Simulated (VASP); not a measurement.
Level of theory: LDA (Ceperley-Alder, Perdew-Zunger), VASP's LDA PAW potentials (set 64) (plane waves; VASP 6.6.1).

VASP input:

INCAR:
```
LCHARG = .False.
ISMEAR = 0   ! Gaussian
SYSTEM = HgS
SIGMA = 0.05   ! width (eV)
LMAXMIX = 6   ! l cut-off of mixed one-centre charges
LREAL = .False.   ! projection in real space or not
EDIFF = 1E-8   ! SCF stop (eV)
LASPH = .True.   ! aspherical one-centre terms
NELM = 100
IBRION = 1
ENCUT = 400   ! plane-wave cut-off (eV)
ISIF = 2
ALGO = Normal   ! blocked Davidson
LWAVE = .False.
EDIFFG = -0.001   ! ionic stop
PREC = Accurate
NSW = 30   ! most ionic steps
```

File KPOINTS:
```
Regular mesh
0
gamma
 6 6 3
0 0 0
```

File POSCAR:
```
HgS
1
    2.0156144850    -3.4911464226    -0.0000000000
    2.0156144850     3.4911464226     0.0000000000
    0.0000000000     0.0000000000     9.3144799248
Hg S
3 3
Direct
  0.6832157618   0.0000000000   0.6666670000
  0.0000000000   0.6832157618   0.3333330000
  0.3167842382   0.3167842382   0.0000000000
  0.5222819299   0.0000000000   0.1666670000
  0.0000000000   0.5222819299   0.8333330000
  0.4777180701   0.4777180701   0.5000000000
```

POTCAR, in this order: Hg S (LDA.64 set). Program: vasp_std.

Problem. What does the run give for the energy per atom (σ→0)?

Solution. 
```yaml
energy per atom (σ→0): -2.977 eV/atom
```

### OSZICAR
```
...
       N       E                     dE             d eps       ncg     rms          rms(c)
DAV:   1    -0.178646477477E+02    0.21320E-04   -0.57431E-02  1088   0.120E+00    0.362E-02
DAV:   2    -0.178646723175E+02   -0.24570E-04   -0.26936E-04  1304   0.967E-02    0.118E-02
DAV:   3    -0.178646712571E+02    0.10603E-05   -0.39080E-06  1248   0.118E-02    0.769E-03
DAV:   4    -0.178646708180E+02    0.43910E-06   -0.15381E-06  1304   0.558E-03    0.249E-03
DAV:   5    -0.178646708234E+02   -0.53797E-08   -0.15895E-07  1264   0.185E-03    0.118E-03
DAV:   6    -0.178646708221E+02    0.13279E-08   -0.26285E-09   792   0.294E-04
   5 F= -.17864671E+02 E0= -.17864671E+02  d E =-.175586E-05
```

The compound is HgS in the cinnabar structure. This run relaxes the ions in a fixed cell. Symmetry was kept, so distortions that lower it aren't found. The start is the result of an earlier pass.
